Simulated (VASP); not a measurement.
# BaMg2Sb2 (P1) in VASP: further runs, part 2 of 2

VASP 6.6.1.

### 4 Single point, PBEsol

INCAR

```
PREC = Accurate
ENCUT = 520
EDIFF = 1E-6
ISMEAR = -1
SIGMA = 0.1
LREAL = False
LASPH = True
NELM = 60
ALGO = Fast
ISIF = 2
LWAVE = False
LCHARG = False
GGA = PS
NBANDS = 20
```

KPOINTS

```
regular mesh
0
Gamma
  4 4 2
```

POSCAR

```
BaMg2Sb2
1.0
    4.6998485400      0.0000003100      0.0000000000
   -2.3499240000      4.0701883800      0.0000000000
    0.0000000000      0.0000000000      7.7319760000
Mg Sb Ba
2 2 1
Direct
    0.3296736253      0.6545446179      0.6232084787
    0.6672047630      0.3321300311      0.3730694456
    0.6731175905      0.3417602974      0.7460757767
    0.3310779129      0.6625852775      0.2545414005
   -0.0031673405     -0.0014945252      0.0001116144
```

The run is started by

```
cat potpaw_PBE.64/Mg/POTCAR potpaw_PBE.64/Sb/POTCAR potpaw_PBE.64/Ba_sv/POTCAR > POTCAR
mpirun -np 1 vasp_std > vasp.out
```

Run time: 46 s. Hardware: 1 thread of AMD EPYC 9R45 (Zen 5), shared host; peak memory 0.27 GiB.

The run converged. Its results:

| Item | Value |
| --- | --- |
| Free energy | -18.3359 eV |
| Pressure | 3.3 GPa |
| Largest force | 0.561 eV/Å |
| Band gap on the k mesh | 0.62 eV, indirect (least direct gap 1.48 eV) |

Forces on the atoms (eV/Å):
```
Mg  -0.010  0.272  0.089
Mg  -0.021 -0.056  0.055
Sb  -0.036 -0.332 -0.450
Sb   0.008  0.067  0.345
Ba   0.058  0.048 -0.039
```

Stress tensor (GPa, compression positive):
```
 3.28 -0.01  0.01
-0.01  2.99  0.00
 0.01  0.00  3.50
```

Levels at points of the mesh, in eV from the valence-band top:
| k point | band 9 | band 10 | band 11 | band 12 | band 13 | band 14 | band 15 | band 16 |
| --- | --- | --- | --- | --- | --- | --- | --- | --- |
| (0.00, 0.00, 0.00) | -1.27 | -0.10 | -0.04 | 0.00 | 1.50 | 1.74 | 2.16 | 2.44 |
| (0.50, 0.00, 0.00) | -1.87 | -1.67 | -1.42 | -1.29 | 0.68 | 2.87 | 3.16 | 4.14 |
| (0.00, 0.50, 0.00) | -1.78 | -1.69 | -1.47 | -1.31 | 0.62 | 2.80 | 3.08 | 4.16 |
| (0.50, 0.50, 0.00) | -1.85 | -1.68 | -1.43 | -1.29 | 0.68 | 2.85 | 3.15 | 4.15 |
| (0.00, 0.00, 0.50) | -1.03 | -1.00 | -0.67 | -0.54 | 1.45 | 2.21 | 2.27 | 2.38 |
| (0.50, 0.00, 0.50) | -1.94 | -1.89 | -0.64 | -0.60 | 0.88 | 1.58 | 2.75 | 3.04 |
| (0.00, 0.50, 0.50) | -1.98 | -1.91 | -0.67 | -0.61 | 0.86 | 1.56 | 2.78 | 3.04 |
| (0.50, 0.50, 0.50) | -1.95 | -1.88 | -0.64 | -0.60 | 0.88 | 1.58 | 2.75 | 3.03 |

Caveat: the PAW data sets were made with another functional, which shifts forces and pressure a little; spin-orbit coupling is left out, which moves the levels of the heavy elements. A k mesh can miss the band edges.

### 5 Molecular dynamics, PBEsol

INCAR

```
PREC = Accurate
ENCUT = 520
EDIFF = 1E-5
ISMEAR = -1
SIGMA = 0.1
LREAL = F
LASPH = T
NELM = 60
ALGO = Fast
ISIF = 2
LWAVE = F
LCHARG = T
GGA = PS
NBANDS = 20
IBRION = 0
NSW = 20
POTIM = 1.0
TEBEG = 100.0
TEEND = 100.0
ISYM = 0
NELMIN = 4
RANDOM_SEED = 536703 0 0
MDALGO = 1
ANDERSEN_PROB = 0.0
```

KPOINTS

```
Automatic mesh
0
Gamma
  4 4 2
```

POSCAR

```
BaMg2Sb2
1.0
    4.6998485400      0.0000003100      0.0000000000
   -2.3499240000      4.0701883800      0.0000000000
    0.0000000000      0.0000000000      7.7319760000
Mg Sb Ba
2 2 1
Direct
    0.3333000000      0.6667000000      0.6308000000
    0.6667000000      0.3333000000      0.3692000000
    0.6667000000      0.3333000000      0.7471000000
    0.3333000000      0.6667000000      0.2529000000
    0.0000000000      0.0000000000      0.0000000000
```

Potentials or basis: VASP PAW PBE potentials, release 64 (Mg, Sb, Ba_sv).

The run is started by

```
cat potpaw_PBE.64/Mg/POTCAR potpaw_PBE.64/Sb/POTCAR potpaw_PBE.64/Ba_sv/POTCAR > POTCAR
mpirun -np 1 vasp_std > vasp.out
```

OUTCAR:

```text
PREC = Accurate
   ENCUT = 520
   EDIFF = 1E-5
   ISMEAR = -1
   LREAL = F
   LASPH = T
   NELM = 60
   ISIF = 2
   GGA = PS
   IBRION = 0
   NSW = 20
   POTIM = 1.0
   TEBEG = 100.0
   ISYM = 0
   NELMIN = 4

 ion  position               nearest neighbor table
   1  0.333  0.667  0.631-   3 2.86   3 2.86   3 2.86   4 2.92   2 3.38   2 3.38   2 3.38   5 3.94
                             5 3.94   5 3.94
   2  0.667  0.333  0.369-   4 2.86   4 2.86   4 2.86   3 2.92   1 3.38   1 3.38   1 3.38   5 3.94
                             5 3.94   5 3.94
   3  0.667  0.333  0.747-   1 2.86   1 2.86   1 2.86   2 2.92   5 3.34   5 3.34   5 3.34
   4  0.333  0.667  0.253-   2 2.86   2 2.86   2 2.86   1 2.92   5 3.34   5 3.34   5 3.34
   5  0.000  0.000  0.000-   3 3.34   4 3.34   4 3.34   3 3.34   3 3.34   4 3.34   1 3.94   2 3.94
                             1 3.94   2 3.94   1 3.94   2 3.94

IMPORTANT INFORMATION: All symmetrisations will be switched off!
NOSYMM: (Re-)initialisation of all symmetry stuff for point group C_1.

----------------------------------------------------------------------------------------

                                     Primitive cell

  volume of cell :     147.9071

[... 148 lines left out ...]
  Total        3.0277339      3.0297570      2.7373886      0.0017244      0.0002053     -0.0004405
  in kB       32.7973986     32.8193139     29.6522840      0.0186795      0.0022243     -0.0047715
  external PRESSURE =      31.7563322 kB  Pullay stress =       0.0000000 kB
[... 124 lines left out ...]
  ENERGY OF THE ELECTRON-ION-THERMOSTAT SYSTEM (eV)
  ---------------------------------------------------
% ion-electron   TOTEN  =       -18.335975  see above
  kinetic energy EKIN   =         0.053226
  kin. lattice  EKIN_LAT=         0.000000  (temperature  102.94 K)
  nose potential ES     =         0.000000
  nose kinetic   EPS    =         0.000000
  ---------------------------------------------------
  total energy   ETOTAL =       -18.282749 eV

[... ionic steps 4 to 17 ...]

--------------------------------------- Ionic step       18  -------------------------------------------

 number of electron      24.0000002 magnetization

------------------------ aborting loop because EDIFF is reached ----------------------------------------
[... 93 lines left out ...]
--------------------------------------- Ionic step       20  -------------------------------------------

 number of electron      24.0000001 magnetization

 Free energy of the ion-electron system (eV)
  ---------------------------------------------------
  ext. energy  EPLUGINS =         0.00000000
  ---------------------------------------------------
  free energy    TOTEN  =       -18.33847345 eV

  energy without entropy =      -18.33216416  energy(sigma->0) =      -18.33531880

 E-fermi :   4.2032     XC(G=0):  -8.9622

 val. band max:        3.9530107030   @ k =   0.0000   0.0000   0.0000
 cond. band min:       4.5207533193   @ k =   0.0000   0.5000   0.0000
 fundamental gap:      0.5677426163
 Fermi energy:         4.2031993305

 k-point     1 :       0.0000    0.0000    0.0000
  band No.  band energies     occupation
      1     -23.5122      2.00000
      2      -9.0869      2.00000
      3      -8.7006      2.00000
      4      -8.6997      2.00000
      5      -5.6123      2.00000
      6      -4.3340      2.00000
[... 487 lines left out ...]
  ENERGY OF THE ELECTRON-ION-THERMOSTAT SYSTEM (eV)
  ---------------------------------------------------
% ion-electron   TOTEN  =       -18.338473  see above
  kinetic energy EKIN   =         0.055707
  kin. lattice  EKIN_LAT=         0.000000  (temperature  107.74 K)
  nose potential ES     =         0.000000
  nose kinetic   EPS    =         0.000000
  ---------------------------------------------------
  total energy   ETOTAL =       -18.282767 eV
```

CONTCAR:

```text
BaMg2Sb2
   1.00000000000000
     4.6998485399999996    0.0000003100000000    0.0000000000000000
    -2.3499240000000001    4.0701883800000003    0.0000000000000000
     0.0000000000000000    0.0000000000000000    7.7319760000000004
  Mg              Sb              Ba
     2     2     1
Direct
     0.3267395990851177    0.6484984595047893    0.6331830680810515
     0.6592782543600521    0.3264918213486497    0.3710559450435288
     0.6664024889425626    0.3330701259123672    0.7430685852678353
     0.3340066924473648    0.6672750607168305    0.2550430119668498
     0.0021118806774451    0.0041203459753169    0.0009239539397511

  0.44209811E-03 -0.30775360E-02  0.12069429E-04
 -0.75759134E-03 -0.11801090E-02  0.12238401E-02
 -0.16273244E-04 -0.17466564E-03 -0.19120983E-02
  0.64976561E-04  0.72173412E-04  0.12430219E-02
  0.12659086E-04  0.84441143E-03  0.37444403E-03

           1
   1.00000000000000
  0.10000000E+01  0.00000000E+00  0.00000000E+00  0.00000000E+00
  0.32645561E+00  0.64774234E+00  0.63318463E+00
  0.65897209E+00  0.32620188E+00  0.37121423E+00
  0.66637757E+00  0.33302721E+00  0.74282129E+00
  0.33402938E+00  0.66729279E+00  0.25520378E+00
  0.22183054E-02  0.43278085E-02  0.97238193E-03
  0.00000000E+00  0.00000000E+00  0.00000000E+00
  0.00000000E+00  0.00000000E+00  0.00000000E+00
  0.00000000E+00  0.00000000E+00  0.00000000E+00
  0.00000000E+00  0.00000000E+00  0.00000000E+00
  0.00000000E+00  0.00000000E+00  0.00000000E+00
  0.00000000E+00  0.00000000E+00  0.00000000E+00
  0.00000000E+00  0.00000000E+00  0.00000000E+00
  0.00000000E+00  0.00000000E+00  0.00000000E+00
  0.00000000E+00  0.00000000E+00  0.00000000E+00
  0.00000000E+00  0.00000000E+00  0.00000000E+00
```

Run time: 4.2 min. Hardware: 1 thread of AMD EPYC 9R45 (Zen 5), shared host; peak memory 0.34 GiB.

Step by step:
```tsv
step	potential energy change (eV)	largest force (eV/Å)	pressure (GPa)	volume (Å³)	temperature (K)
1	0.0000	0.5113	3.18	147.91	101
2	-0.0006	0.5101	3.18	147.91	102
3	-0.0012	0.5087	3.18	147.91	103
4	-0.0017	0.5073	3.18	147.91	104
5	-0.0022	0.5057	3.19	147.91	105
6	-0.0026	0.5036	3.19	147.91	106
7	-0.0029	0.5016	3.19	147.91	106
8	-0.0032	0.4989	3.20	147.91	107
9	-0.0034	0.4964	3.20	147.91	107
10	-0.0036	0.4933	3.21	147.91	108
11	-0.0038	0.4902	3.21	147.91	108
12	-0.0039	0.4866	3.22	147.91	108
13	-0.0039	0.4829	3.23	147.91	108
14	-0.0040	0.4788	3.23	147.91	108
15	-0.0040	0.4743	3.23	147.91	108
16	-0.0039	0.4699	3.24	147.91	108
17	-0.0039	0.4649	3.25	147.91	108
18	-0.0038	0.4599	3.26	147.91	108
19	-0.0038	0.4542	3.26	147.91	108
20	-0.0037	0.4485	3.27	147.91	108
```

Caveat: the k mesh is coarse (spacing up to 0.41 Å⁻¹), so the values aren't converged; the PAW data sets were made with another functional, which shifts forces and pressure a little. The run has no spin-orbit coupling, so splittings on Ba, Sb are missing.
